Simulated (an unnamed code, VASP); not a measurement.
## GaC: VASP beside the unnamed code

One calculation is typed for both programs; each brings its own data sets. How far apart do they land? The cell is generated by rule, not measured, and may not be a known phase. Of the first pair: The cell is taken from a series of runs on this material, whose earlier steps may have relaxed, scaled, displaced or heated it; both programs get it as it stands.

Calculated with the unnamed code; plane waves, with VASP 6.6.1 beside it; PBEsol.

### 1. The starting structure

It takes space group Pm-3m (No. 221, cubic). Conventional cell: a = 2.776 Å, b = 2.776 Å, c = 2.776 Å, α = 90.00°, β = 90.00°, γ = 90.00°. Ga has 8 C at 2.40 Å nearest. C has 8 Ga at 2.40 Å nearest. Farther neighbours are not listed.

### 2. The unnamed code: relaxation of cell and atoms, PBEsol, pair 1

Unnamed-code runs on norm-conserving files, of PseudoDojo where its log says so.

The relaxed volume is the usual yardstick between codes: in a stiff, nearly cubic crystal its relative difference is about their pressure difference at one cell divided by the bulk modulus.

input.yaml

```yaml
crystal:
  lattice:
    - [2.7756497466, 0.0, 0.0]
    - [0.0, 2.7756497466, 0.0]
    - [0.0, 0.0, 2.7756497466]
  atoms:
    - { symbol: Ga, position: [0.0, 0.0, 0.0] }
    - { symbol: C, position: [0.5, 0.5, 0.5] }
kpoints:
  mp_grid: { grid: [16, 16, 16] }
hamiltonian:
  xc: pbesol
  pseudopotentials: { kind: nc }
scf:
  occupations: { method: methfessel_paxton, width: 0.15 }
output:
  forces: true
  stress: true
  eigenvalues: true
relax:
  adjacent_minimum: "off"
  f_tol: 0.001
  max_steps: 60
  cell: { stress_tol: 0.01 }
```

Started as:

```
$ dft run input.yaml --threads 4 --pin off --max-ram 7168MiB --backend cpu --events-out ev --progress --plain --runs-dir out
```

Numbers of over 12 decimals in the logs are rounded to 6 here.

Output:

```text
Engine: dft, aarch64-unknown-linux-gnu
Pseudopotentials: kind: nc
Pseudopotential: Ga, nc, valence charge 13, recommended cutoff 1088.45545 eV (normal), Ga.nc.paw (PseudoDojo's, or run here from an input of PseudoDojo's: the run reads no file of this project's for it)
Pseudopotential: C, nc, valence charge 4, recommended cutoff 1115.666836 eV (normal), C.nc.paw (PseudoDojo's, or run here from an input of PseudoDojo's: the run reads no file of this project's for it)
Functional definition: PBEsol
  exchange = pbesol_x
  correlation = pbesol_c
Crystal: 2 atoms, lattice volume = 21.384 Å³
Basis set: ecut = 1115.666836 eV, 1839 PW (Γ), exchange–correlation on 64×64×64 points (8 copies of the dense FFT grid, shifted against one another)
Bands: 13, of which v1, the nominal top of the filled ones, is band 9 counted from 1 (8 counted from 0)
Symmetry: 48 space group operations
Space group: Pm-3m (ITA 221), of the structure as read, at distance tolerance 2.8e-5 Å
k-points: 165 of 4096
Non-local potential: Ga, projectors of the file, l = 0: 2, l = 1: 2, l = 2: 2
Non-local potential: C, projectors of the file, l = 0: 2, l = 1: 2
Initial density: superposition of atomic densities (chi_scale 0.1, normalization cell, long waves kept (reshape's long-wave potential 0.00 eV rms))
Initial wavefunctions: pseudopotential atomic-orbital guess
Functional: x = pbesol(κ = 0.804, μ = 0.123457), c = pbesol(β = 0.046)
SCF iter   1: F=—  HF=-2237.409922 eV  |F-HF|=—  |Δ(HF+E_count)|=         —  Δρ=3.84e-2  dr2=4.64e-1  ethr=3.10e-3  ⟨swp⟩=5.1  Hψ=11730  notcnv=0
preconditioner: auto → none  [metal: Δε(μ)=0.014 eV  Ē_g=17.277 eV  σ=0.150 eV  W_gap=0.08  n_scr=6 (ndim 8)  ℏωp=33.1 eV  f_vac=0.000  D(μ)=0.81/eV (n_scr^D=6)  sad-step TF]
SCF iter   2: F=—  HF=-2237.305634 eV  |F-HF|=—  |Δ(HF+E_count)|=   1.04e-1  S|Δr|=    0.00e0  Δρ=1.91e-2  dr2=9.49e-2  ethr=2.73e-3  ⟨swp⟩=1.8  Hψ=3869  notcnv=0  defer=1
SCF iter   3: F=—  HF=-2237.281062 eV  |F-HF|=—  |Δ(HF+E_count)|=   2.46e-2  S|Δr|=    0.00e0  Δρ=3.23e-3  dr2=1.29e-3  ethr=5.58e-4  ⟨swp⟩=1.4  Hψ=2328  notcnv=0  defer=14
SCF iter   4: F=—  HF=-2237.280914 eV  |F-HF|=—  |Δ(HF+E_count)|=   1.48e-4  S|Δr|=    0.00e0  Δρ=4.06e-4  dr2=3.87e-5  ethr=7.57e-6  ⟨swp⟩=1.7  Hψ=2601  notcnv=0  defer=25
SCF iter   5: F=—  HF=-2237.280910 eV  |F-HF|=—  |Δ(HF+E_count)|=   3.48e-6  S|Δr|=    0.00e0  Δρ=6.85e-5  dr2=2.79e-7  ethr=2.27e-7  ⟨swp⟩=2.6  Hψ=3581  notcnv=0  defer=25
SCF iter   6: F=-2237.280910 eV  HF=-2237.280910 eV  |F-HF|=1.31e-8  |Δ(HF+E_count)|=   4.53e-9  S|Δr|=    0.00e0  Δρ=1.66e-5  dr2=1.84e-8  ethr=5.88e-10  ⟨swp⟩=7.3  Hψ=11103  notcnv=0
SCF 1 converged in 6 iterations: F = -2237.280910 eV  dr2 = 1.84e-8
relax step   1: F+E_penalty+E_count = -2237.28091038 eV  Δ(F+E_penalty+E_count) = +0.000e0 eV  max|allowed force component| = 1.118e-30 eV/Å  Δτ_max = 0.0000 Å  P = -0.038 GPa  Ω = 21.384 Å³  (6 SCF iters, dr2 threshold 1.00e-7 eV, accepted)
[...]
relax step   2: F+E_penalty+E_count = -2237.28091320 eV  Δ(F+E_penalty+E_count) = -2.823e-6 eV  max|allowed force component| = 1.726e-30 eV/Å  Δτ_max = 0.0000 Å  P = -0.008 GPa  Ω = 21.380 Å³  energy of the carried Pulay correction = +2.173e-6 eV  (3 SCF iters, dr2 threshold 3.68e-9 eV, accepted)
[...]
relax step   3: F+E_penalty+E_count = -2237.28091067 eV  Δ(F+E_penalty+E_count) = +2.533e-6 eV  max|allowed force component| = 6.574e-31 eV/Å  Δτ_max = 0.0000 Å  P = -0.008 GPa  Ω = 21.380 Å³  stress off target by 8.11e-3 GPa  SCF on the basis re-selected at this cell (its energy is not comparable with the rows above)  (5 SCF iters)
basis re-selected at this cell: Δ(F+E_penalty+E_count) = +2.533e-6 eV, ΔP = -0.000 GPa vs the last step (what re-selecting the basis moved, of the pressure what is left beyond the Pulay correction that the steps carried, after the strain that the cell walked since its last selection, with what the two solves' SCF thresholds leave and, on support functions, any second-order correction that the steps lacked; it is no m [...]
SCF converged after 5 iterations
Stability not checked: this state was not tested for a lower state beside it, because cold or Methfessel-Paxton smearing, or corrected tetrahedra, fill the levels in a way that the test cannot read (fill_not_monotonic; see scf.lower_state_search)
Free energy (F): -2237.280911 eV
Harris-Foulkes:  -2237.280911 eV  (|F-HF|=4.55e-13)
Internal energy: -2237.281359 eV  (E = F + TS)
E sigma→0 (E₀):  -2237.281023 eV
Entropy (-TS):   0.000448 eV (0.224 meV/atom)
Fermi energy:    13.423807 eV
--- Per-component energies (eV) ---
  E_band       = 36.445367
  E_kinetic    = 1810.836647
  E_local      = -1311.574807  (includes V_loc(G=0)·N_el)
  E_nonlocal   = -1041.872817
  E_hartree    = 502.770411
  E_xc         = -619.443454
  E_vxc        = -426.484486  (∫ρ·V_xc dr)
  E_ewald      = -1577.997338
  E_smearing   = 0.000448  (= −TS)
  E_closure    = -0.000000  (closes the sum)
  Σ components = -2237.280911   (vs F -2237.280911, Δ=0.00e0)
--- Forces (eV/Å), atoms counted from 1 ---
  atom   1  Ga     0.00000000    -0.00000000    -0.00000000
  atom   2  C      0.00000000     0.00000000     0.00000000
  max |Σ_I F_I| component: 9.20e-31 eV/Å
--- Stress (GPa, compression-positive) ---
       -0.008109      -0.000000       0.000000
       -0.000000      -0.008109       0.000000
        0.000000       0.000000      -0.008109
  P = ⅓ Tr σ = -0.0081 GPa (-0.081 kbar)
--- Band table (eV; the first three rows and the last of 165) ---
  k-point 0: bands = [... 5 lower, -1.4377, 13.0930, 13.0930, 13.0930, 14.7061, 22.2051, 22.2051, 27.3524]
  k-point 1: bands = [... 5 lower, -1.4371, 12.3919, 13.1489, 13.1489, 15.1545, 22.2702, 22.4048, 27.2062]
  k-point 2: bands = [... 5 lower, -1.4356, 11.0912, 13.3124, 13.3124, 15.7844, 22.4659, 22.7746, 26.7793]
  k-point 164: bands = [... 5 lower, 6.2616, 11.0541, 11.0541, 11.0541, 14.2347, 14.2347, 14.2347, 15.6098]
--- Relaxed structure (2 steps of the walk, 2 accepted, 1 SCFs on fresh bases) ---
  F+E_penalty+E_count = -2237.28091067 eV   max|allowed force component| = 6.574e-31 eV/Å   (the final SCF, on the basis selected at the relaxed cell)
  cell:  # Å, volume = 21.3798 Å³
    - [2.775456, 0, 0]
    - [0, 2.775456, 0]
    - [0, 0, 2.775456]
  atoms:
    - { symbol: Ga, position: [0, 0, 0] }
    - { symbol: C, position: [0.5, 0.5, 0.5] }
```

Wall time 7.3 s (4 threads of Arm Neoverse V1, shared host).

### 3. VASP: relaxation of cell and atoms, PBEsol, pair 1

The same cell, functional, mesh and smearing now go to VASP, with its own data sets.

Lines of VASP's logs that name or quote its potential files are left out.

INCAR

```
SYSTEM = GaC
PREC = Accurate
ENCUT = 600
EDIFF = 1E-07
NELM = 120
ISMEAR = 1
SIGMA = 0.15
LREAL = .FALSE.
ALGO = Normal
GGA = PS
NBANDS = 14
LORBIT = 11
LWAVE = .FALSE.
LCHARG = .FALSE.
ISIF = 3
IBRION = 2
NSW = 80
EDIFFG = -0.005
LASPH = .TRUE.
GGA_COMPAT = .FALSE.
NELMIN = 4
KPAR = 2
```

POSCAR

```
GaC
1.0
    2.7756500000      0.0000000000      0.0000000000
    0.0000000000      2.7756500000      0.0000000000
    0.0000000000      0.0000000000      2.7756500000
Ga C
1 1
Direct
    0.0000000000      0.0000000000      0.0000000000
    0.5000000000      0.5000000000      0.5000000000
```

KPOINTS

```
Automatic mesh
0
Gamma
16 16 16
0 0 0
```

Potentials, in the order of the species: Ga_d and C (PBE family, release 64).

Started as:

```
$ mpirun -np 2 vasp_std
```

Output:

```text
[banner, memory and clock lines left out]
running    2 mpi-ranks, on    1 nodes
 distrk:  each k-point on    1 cores,    2 groups
 distr:  one band on    1 cores,    1 groups

 POSCAR found type information on POSCAR GaC
 POSCAR found :  2 types and       2 ions
|                                                                             |
|               ----> ADVICE to this user running VASP <----                  |
|                                                                             |
|     You enforced a specific xc type in the INCAR file but a different       |
|     [... a line on the potential file left out ...]
|     I HOPE YOU KNOW WHAT YOU ARE DOING!                                     |
|                                                                             |

 LDA part: xc-table for (Slater+PW92), standard interpolation
 POSCAR, INCAR and KPOINTS ok, starting setup
 FFT: planning ... GRIDC
 FFT: planning ... GRID_SOFT
 FFT: planning ... GRID
 WAVECAR not read
 entering main loop
       N       E                     dE             d eps       ncg     rms          rms(c)
DAV:   1     0.669397061144E+02    0.66940E+02   -0.89587E+03  5140   0.227E+03
DAV:   2    -0.539285752381E+01   -0.72333E+02   -0.67818E+02  5166   0.328E+02
DAV:   3    -0.971887235955E+01   -0.43260E+01   -0.42408E+01  5478   0.641E+01
DAV:   4    -0.977430217885E+01   -0.55430E-01   -0.55379E-01  5334   0.711E+00
DAV:   5    -0.977501746791E+01   -0.71529E-03   -0.71526E-03  5416   0.774E-01    0.331E+00
DAV:   6    -0.926373611253E+01    0.51128E+00   -0.95637E-01  6458   0.267E+01    0.104E+00
DAV:   7    -0.924977989822E+01    0.13956E-01   -0.60612E-02  4724   0.235E+00    0.653E-01
DAV:   8    -0.923959345019E+01    0.10186E-01   -0.11868E-02  6154   0.108E+00    0.155E-01
DAV:   9    -0.923931650390E+01    0.27695E-03   -0.87558E-04  6398   0.585E-01    0.405E-02
DAV:  10    -0.923930801944E+01    0.84845E-05   -0.52507E-05  5252   0.736E-02    0.610E-03
DAV:  11    -0.923930687931E+01    0.11401E-05   -0.20158E-06  5372   0.151E-02    0.153E-03
DAV:  12    -0.923930710690E+01   -0.22758E-06   -0.15155E-07  4524   0.444E-03    0.107E-03
DAV:  13    -0.923930708587E+01    0.21029E-07   -0.12157E-08  2760   0.117E-03
   1 F= -.92393071E+01 E0= -.92394602E+01  d E =-.923931E+01
 curvature:   0.00 expect dE= 0.000E+00 dE for cont linesearch  0.000E+00
 trial: gam= 0.00000 g(F)=  0.000E+00 g(S)=  0.851E-04 ort = 0.000E+00 (trialstep = 0.100E+01)
 search vector abs. value=  0.851E-04
 bond charge predicted
       N       E                     dE             d eps       ncg     rms          rms(c)
DAV:   1    -0.924019743084E+01   -0.89032E-03   -0.11159E-02  4866   0.243E+00    0.172E-01
DAV:   2    -0.923952868694E+01    0.66874E-03   -0.10909E-03  5712   0.979E-01    0.819E-02
DAV:   3    -0.923935208943E+01    0.17660E-03   -0.16222E-04  5268   0.328E-01    0.186E-02
DAV:   4    -0.923933721158E+01    0.14878E-04   -0.13213E-05  5866   0.413E-02    0.759E-03
DAV:   5    -0.923933239392E+01    0.48177E-05   -0.36100E-06  5374   0.314E-02    0.473E-04
DAV:   6    -0.923933239390E+01    0.16371E-10   -0.41930E-08  3108   0.218E-03
   2 F= -.92393324E+01 E0= -.92394827E+01  d E =-.253080E-04
 trial-energy change:   -0.000025  1 .order   -0.000022   -0.000085    0.000040
 step:   0.7072(harm=  0.6778)  dis= 0.00000  next Energy=    -9.239338 (dE=-0.312E-04)
 bond charge predicted
       N       E                     dE             d eps       ncg     rms          rms(c)
DAV:   1    -0.923941159451E+01   -0.79201E-04   -0.95234E-04  4866   0.712E-01    0.503E-02
DAV:   2    -0.923935445290E+01    0.57142E-04   -0.91909E-05  5694   0.279E-01    0.241E-02
DAV:   3    -0.923933893593E+01    0.15517E-04   -0.14090E-05  5256   0.965E-02    0.536E-03
DAV:   4    -0.923933764740E+01    0.12885E-05   -0.11405E-06  5600   0.122E-02    0.221E-03
DAV:   5    -0.923933722888E+01    0.41852E-06   -0.32274E-07  4608   0.945E-03    0.134E-04
DAV:   6    -0.923933722904E+01   -0.16189E-09   -0.39828E-09  2436   0.691E-04
   3 F= -.92393372E+01 E0= -.92394884E+01  d E =-.301432E-04
 curvature:  -0.34 expect dE=-0.210E-07 dE for cont linesearch -0.210E-07
 trial: gam=-0.02637 g(F)=  0.111E-64 g(S)=  0.625E-07 ort = 0.231E-05 (trialstep = 0.941E+00)
 search vector abs. value=  0.146E-09
 reached required accuracy - stopping structural energy minimisation
```

From OUTCAR (step 3):

```text
ion  position               nearest neighbor table
   1  0.000  0.000  0.000-   2 2.40   2 2.40   2 2.40   2 2.40   2 2.40   2 2.40   2 2.40   2 2.40

  LATTYP: Found a simple cubic cell.
 ALAT       =     2.7756500000

 Subroutine GETGRP returns: Found 48 space group operations
 (whereof 48 operations were pure point group operations)

The static configuration has the point symmetry O_h .

 Found    165 irreducible k-points:

   k-points           NKPTS =    165   k-points in BZ     NKDIM =    165   number of bands    NBANDS=     14

   dimension x,y,z NGX =    24 NGY =   24 NGZ =   24
   dimension x,y,z NGXF=    48 NGYF=   48 NGZF=   48

   ENCUT  =  600.0 eV  44.10 Ry    6.64 a.u.   5.54  5.54  5.54*2*pi/ulx,y,z

   NELECT =      17.0000    total number of electrons

 k-points in reciprocal lattice and weights: Automatic mesh
   0.00000000  0.00000000  0.00000000       0.000
   0.06250000  0.00000000  0.00000000       0.001
   0.12500000  0.00000000  0.00000000       0.001
   0.18750000  0.00000000  0.00000000       0.001
   0.25000000  0.00000000  0.00000000       0.001
   0.31250000  0.00000000  0.00000000       0.001
   0.37500000  0.00000000  0.00000000       0.001
   0.43750000  0.00000000  0.00000000       0.001
   0.50000000  0.00000000  0.00000000       0.001
[...]
0.50000000  0.50000000  0.43750000       0.001
   0.50000000  0.50000000  0.50000000       0.000

 average (electrostatic) potential at core
       1 -62.4965       2 -47.8863

 E-fermi :   7.7921

 k-point     1 :       0.0000    0.0000    0.0000
  band No.  band energies     occupation
    ...
      5      -6.9725      2.00000
      6      -6.9725      2.00000
      7       7.4578      2.00714
      8       7.4578      2.00714
      9       7.4578      2.00714
     10       9.0982     -0.00000
     11      16.5898      0.00000
     12      16.5898      0.00000
     13      21.7543      0.00000
     14      21.7543      0.00000

 k-point     2 :       0.0625    0.0000    0.0000
  band No.  band energies     occupation
    ...
      5      -6.9791      2.00000
      6      -6.9720      2.00000
      7       6.7596      2.00000
      8       7.5139      2.02484
      9       7.5139      2.02484
     10       9.5433     -0.00000
     11      16.6548      0.00000
     12      16.7911      0.00000
     13      21.6062      0.00000
     14      21.6062      0.00000

 k-point     3 :       0.1250    0.0000    0.0000
  band No.  band energies     occupation
    ...
      5      -6.9977      2.00000
      6      -6.9704      2.00000
      7       5.4590      2.00000
      8       7.6780      1.95838
      9       7.6780      1.95838
     10      10.1719     -0.00000
     11      16.8503      0.00000
     12      17.1640      0.00000
     13      21.1744      0.00000
     14      21.1744      0.00000

  Total       -0.0009296     -0.0009296     -0.0009296      0.0000000      0.0000000     -0.0000000
  in kB       -0.0697722     -0.0697722     -0.0697722      0.0000000      0.0000000     -0.0000000
  external PRESSURE =      -0.0697722 kB  Pullay stress =       0.0000000 kB

  energy-cutoff  :      600.00
  volume of cell :       21.35
      direct lattice vectors                 reciprocal lattice vectors
     2.774025830  0.000000000  0.000000000     0.360486910 -0.000000000 -0.000000000
     0.000000000  2.774025830 -0.000000000    -0.000000000  0.360486910 -0.000000000
     0.000000000  0.000000000  2.774025830    -0.000000000  0.000000000  0.360486910

 POSITION                                       TOTAL-FORCE (eV/Angst)
 -----------------------------------------------------------------------------------
      0.00000      0.00000      0.00000        -0.000000     -0.000000      0.000000
      1.38701      1.38701      1.38701         0.000000      0.000000      0.000000
 -----------------------------------------------------------------------------------
    total drift:                                0.000000      0.000000      0.000000

  FREE ENERGIE OF THE ION-ELECTRON SYSTEM (eV)
  ---------------------------------------------------
  free  energy   TOTEN  =        -9.2393372290 eV

  energy  without entropy=       -9.2397908658  energy(sigma->0) =       -9.23948844

 reached required accuracy - stopping structural energy minimisation

 total charge
# of ion       s       p       d       tot
------------------------------------------
    1        0.866   0.657  10.079  11.601
    2        0.978   1.193   0.000   2.170
--------------------------------------------------
tot          1.843   1.849  10.079  13.772

[... 3 further parts left out ...]
```

This run has no spin polarisation. Its electron count is odd, so without a moment it is a metal by construction. The run keeps the 48 symmetry operations of its start, so it cannot find a distortion of lower symmetry.

### 4. Differences

Known differences besides the potentials themselves: the cutoff is 1115.67 eV in the unnamed code and 600 eV in VASP; the unnamed code adds a Pulay correction to the stress that steers its cell, VASP none. Total energies have different zeros and are not compared.

The two programs side by side:

| quantity | unnamed code | VASP | difference |
| --- | --- | --- | --- |
| volume (Å³) | 21.38 | 21.35 | +0.15 % |
| edge a after relaxation, in the typed setting (Å) | 2.776 | 2.774 | +0.05 % |

[end of part 1 of 2]

[Lines on the potential files, build, host, timing and source positions are cut from VASP's logs without a mark.]

[Logs are printed without paths, hosts, clocks, repeated set-up lines and the standing remarks that a program may print on its own settings, such as how far it seeks lower states.]

[Hosts, paths, dates, database ids (printed as entryN), source tags and the programs' standing remarks are cut or masked in the printed files.]

[VASP runs that did not converge can be left out without a line of their own.]
